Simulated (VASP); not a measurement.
VASP runs on Sb (space group R-3m) share one base input (PBE GGA, plane waves, VASP's PBE PAW potentials (set 64)) and change the settings named in each case.

POSCAR:
```
Sb
1
    2.1635670000     1.2491360000     3.8061350000
   -2.1635670000     1.2491360000     3.8061350000
    0.0000000000    -2.4982720000     3.8061350000
Sb
2
Direct
  0.2682600000   0.2682600000   0.2682600000
  0.7317400000   0.7317400000   0.7317400000
```

### KPOINTS
```
Automatic
0
gamma
 8 8 8
0 0 0
```

### INCAR
```
! general
SYSTEM  = Sb
PREC    = Accurate
ENCUT   = 300
LREAL   = F   ! projection in real space or not
LASPH   = T

! electronic loop
EDIFF   = 1E-6   ! SCF stop (eV)
NELM    = 100
ALGO    = Normal
LMAXMIX = 4

! smearing
ISMEAR  = -1
SIGMA   = 0.136

! functional
GGA     = PE   ! PBE

! ions
ISIF    = 2   ! forces and stress, cell fixed

! output
LWAVE   = F
LCHARG  = F
```

POTCAR, in this order: Sb (PBE.64 set). Program: vasp_std.

```tsv
change	E(σ→0) (eV/atom)	pressure (GPa)	largest force (eV/Å)	−TS (eV)
base run	-4.1318	2.09	0.322	-0.0212
GGA = PS	-4.5530	(withheld)	(withheld)	(withheld)
GGA_COMPAT = .FALSE., LNONCOLLINEAR = .TRUE., LSORBIT = .TRUE., MAGMOM = 0.0 0.0 0.0 0.0 0.0 0.0, program vasp_ncl	-4.1987	(withheld)	(withheld)	(withheld)
KPOINTS 5×5×5 Γ-centred mesh	-4.1500	1.98	0.201	-0.0233
```

Q: Complete the blanks.

A: 
- GGA_COMPAT = .FALSE., LNONCOLLINEAR = .TRUE., LSORBIT = .TRUE., MAGMOM = 0.0 0.0 0.0 0.0 0.0 0.0, program vasp_ncl, pressure (GPa): 2.21
- GGA_COMPAT = .FALSE., LNONCOLLINEAR = .TRUE., LSORBIT = .TRUE., MAGMOM = 0.0 0.0 0.0 0.0 0.0 0.0, program vasp_ncl, largest force (eV/Å): 0.321
- GGA_COMPAT = .FALSE., LNONCOLLINEAR = .TRUE., LSORBIT = .TRUE., MAGMOM = 0.0 0.0 0.0 0.0 0.0 0.0, program vasp_ncl, −TS (eV): -0.0208
- GGA = PS, pressure (GPa): -0.39
- GGA = PS, largest force (eV/Å): 0.273
- GGA = PS, −TS (eV): -0.0215

Energies of different potentials or functionals have different zeros. Unless said otherwise, spin-orbit coupling is left out, though it shifts the bands of the heavy elements here.

Left out are runs that ran out of time, are held back, or changed the cell or the kind of run, fixed moments of cells without a moment, rows past the twelfth, gaps on odd meshes, pressures of charged cells and columns that move by less than the noise.

The structure comes from a computed database's Sb entry; how it stands against other phases isn't given here. The cell was not relaxed at this level, forces remain on its atoms, its lattice was scaled by up to 2.5 %.
